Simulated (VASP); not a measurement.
Method: PBEsol GGA, VASP's PBE PAW potentials (set 64) (plane waves; VASP 6.6.1).

VASP ran on this input.

File POSCAR:
```
MgH2
4.8711940
  1.0000000421   0.0000000000   0.0000000000
  0.0000000000   0.9435308744   0.0000000000
  0.0000000000   0.0000000000   0.9659720737
Mg H
4 8
Cart
  0.9680213770   0.6918986062   0.7356902730
  0.0319786650   0.2516322682   0.2527042362
  0.5319786861   0.6918986062   0.2527042362
  0.4680213560   0.2516322682   0.7356902730
  0.2483744026   0.5230324978   0.0303234553
  0.7516256395   0.4204983766   0.5133094922
  0.2516256185   0.5230324978   0.5133094922
  0.7483744236   0.4204983766   0.0303234553
  0.3890901901   0.0968309425   0.3336488805
  0.6109098520   0.8466999320   0.8166349174
  0.1109098310   0.0968309425   0.8166349174
  0.8890902111   0.8466999320   0.3336488805
```

**INCAR**
```
! general
SYSTEM   = MgH2
PREC     = Accurate
ENCUT    = 400   ! plane-wave cut-off (eV)
LREAL    = .False.
LASPH    = .True.

! electronic loop
EDIFF    = 1E-7   ! SCF stop (eV)
NELM     = 100   ! most electronic steps
ALGO     = Normal   ! blocked Davidson

! smearing
ISMEAR   = 0
SIGMA    = 0.01

! functional
GGA      = PS

! ions
ISIF     = 2   ! forces and stress, cell fixed

! output
LWAVE    = .False.
LCHARG   = .False.

! other
LCALCPOL = .True.
DIPOL    = 0.123 0.137 0.151
```

KPOINTS:
```
Automatic mesh
0
Gamma
5 6 5
0 0 0
```

POTCAR, in this order: Mg H (PBE.64 set). Program: vasp_std.

The resulting files:

**OUTCAR**
```
 ion  position               nearest neighbor table
   1  0.968  0.733  0.762-  11 1.88  10 1.94   7 1.94   6 2.01   5 2.04   8 2.12  12 2.13   3 3.17
                             3 3.17   2 3.20   2 3.20   4 3.25   4 3.25   2 3.41   2 3.41   4 3.46
   2  0.032  0.267  0.262-  12 1.88   9 1.94   8 1.94   5 2.01   6 2.04   7 2.12  11 2.13   4 3.17
                             4 3.17   1 3.20   1 3.20   3 3.25   3 3.25   1 3.41   1 3.41   3 3.46
   3  0.532  0.733  0.262-   9 1.88  12 1.94   5 1.94   8 2.01   7 2.04   6 2.12  10 2.13   1 3.17
                             1 3.17   4 3.20   4 3.20   2 3.25   2 3.25   4 3.41   4 3.41   2 3.46
   4  0.468  0.267  0.762-  10 1.88  11 1.94   6 1.94   7 2.01   8 2.04   5 2.12   9 2.13   2 3.17
                             2 3.17   3 3.20   3 3.20   1 3.25   1 3.25   3 3.41   3 3.41   1 3.46
   5  0.248  0.554  0.031-   3 1.94   2 2.01   1 2.04   4 2.12
   6  0.752  0.446  0.531-   4 1.94   1 2.01   2 2.04   3 2.12
   7  0.252  0.554  0.531-   1 1.94   4 2.01   3 2.04   2 2.12
   8  0.748  0.446  0.031-   2 1.94   3 2.01   4 2.04   1 2.12
   9  0.389  0.103  0.345-   3 1.88   2 1.94   4 2.13
  10  0.611  0.897  0.845-   4 1.88   1 1.94   3 2.13
  11  0.111  0.103  0.845-   1 1.88   4 1.94   2 2.13
  12  0.889  0.897  0.345-   2 1.88   3 1.94   1 2.13
  LATTYP: Found a simple orthorhombic cell.
 ALAT       =     4.5961219344
 B/A-ratio  =     1.0237842765
 C/A-ratio  =     1.0598487757
 Subroutine PRICEL returns:
 Original cell was already a primitive cell.
 Subroutine GETGRP returns: Found  4 space group operations
The static configuration has the point symmetry C_1 .
...
```

**OSZICAR**
```
       N       E                     dE             d eps       ncg     rms          rms(c)
DAV:   1     0.145043264706E+01    0.14504E+01   -0.47848E+03  1080   0.682E+02
DAV:   2    -0.353413797691E+02   -0.36792E+02   -0.33934E+02  1450   0.104E+02
DAV:   3    -0.373787113964E+02   -0.20373E+01   -0.20321E+01  1479   0.258E+01
DAV:   4    -0.373886536361E+02   -0.99422E-02   -0.99418E-02  1199   0.202E+00
DAV:   5    -0.373887483786E+02   -0.94743E-04   -0.94742E-04  1493   0.211E-01    0.835E+00
DAV:   6    -0.357787978855E+02    0.16100E+01   -0.90416E-01  1276   0.483E+00    0.432E+00
DAV:   7    -0.351819791995E+02    0.59682E+00   -0.12362E+00  1318   0.584E+00    0.637E-01
DAV:   8    -0.351860720303E+02   -0.40928E-02   -0.18401E-02  1248   0.852E-01    0.112E-01
DAV:   9    -0.351856953808E+02    0.37665E-03   -0.95167E-04  1423   0.175E-01    0.197E-02
DAV:  10    -0.351856992652E+02   -0.38844E-05   -0.19793E-05  1269   0.278E-02    0.887E-03
DAV:  11    -0.351857005632E+02   -0.12980E-05   -0.16642E-06  1346   0.803E-03    0.109E-03
DAV:  12    -0.351857005321E+02    0.31136E-07   -0.82291E-08   925   0.172E-03
   1 F= -.35185701E+02 E0= -.35185701E+02  d E =-.347644E-25
```

### OUTCAR
```
------------------------ aborting loop because EDIFF is reached ----------------------------------------
  FORCE on cell =-STRESS in cart. coord.  units (eV):
  Direction    XX          YY          ZZ          XY          YZ          ZX
  --------------------------------------------------------------------------------------
  Total        0.1150869     -0.0520120     -0.4032646      0.0000000      0.0000000      0.0000000
  in kB        1.7502874     -0.7910193     -6.1330098      0.0000000      0.0000000      0.0000000
  external PRESSURE =      -1.7245806 kB  Pullay stress =       0.0000000 kB
  volume of cell :      105.35
      direct lattice vectors                 reciprocal lattice vectors
     4.871194205  0.000000000  0.000000000     0.205288469  0.000000000  0.000000000
     0.000000000  4.596121934  0.000000000     0.000000000  0.217574732  0.000000000
     0.000000000  0.000000000  4.705437370     0.000000000  0.000000000  0.212520096
 POSITION                                       TOTAL-FORCE (eV/Angst)
 -----------------------------------------------------------------------------------
      4.71542      3.37037      3.58369         0.004551     -0.064163     -0.052000
      0.15577      1.22575      1.23097        -0.004551      0.064163     -0.052000
      2.59137      3.37037      1.23097        -0.004551     -0.064163     -0.052000
      2.27982      1.22575      3.58369         0.004551      0.064163     -0.052000
      1.20988      2.54779      0.14771         0.007914     -0.009069     -0.001777
      3.66131      2.04833      2.50043        -0.007914      0.009069     -0.001777
      1.22572      2.54779      2.50043        -0.007914     -0.009069     -0.001777
      3.64548      2.04833      0.14771         0.007914      0.009069     -0.001777
      1.89533      0.47168      1.62527         0.018115      0.078579      0.053777
      2.97586      4.12444      3.97799        -0.018115     -0.078579      0.053777
      0.54026      0.47168      3.97799        -0.018115      0.078579      0.053777
      4.33093      4.12444      1.62527         0.018115     -0.078579      0.053777
 -----------------------------------------------------------------------------------
    total drift:                                0.000000      0.000000     -0.000077
  FREE ENERGIE OF THE ION-ELECTRON SYSTEM (eV)
  ---------------------------------------------------
  free  energy   TOTEN  =       -35.1857005321 eV

  energy  without entropy=      -35.1857005321  energy(sigma->0) =      -35.18570053

            Ionic dipole moment: p[ion]=(     5.02707    -0.88246    -3.83952 ) |e| Angst

 Total electronic dipole moment: p[elc]=(    -0.00000    -0.00000     4.50902 ) |e| Angst
```
(Selected blocks of OUTCAR.)

The structure comes from a computed database's MgH2 entry (Pca2_1); how it stands against other phases isn't given here. It was relaxed first, and its atoms were then moved part of the way (a fraction of 0.15) towards a centrosymmetric arrangement, as one point of a polarization path. The forces and dipole moments are those of this displaced structure, not of the relaxed crystal.
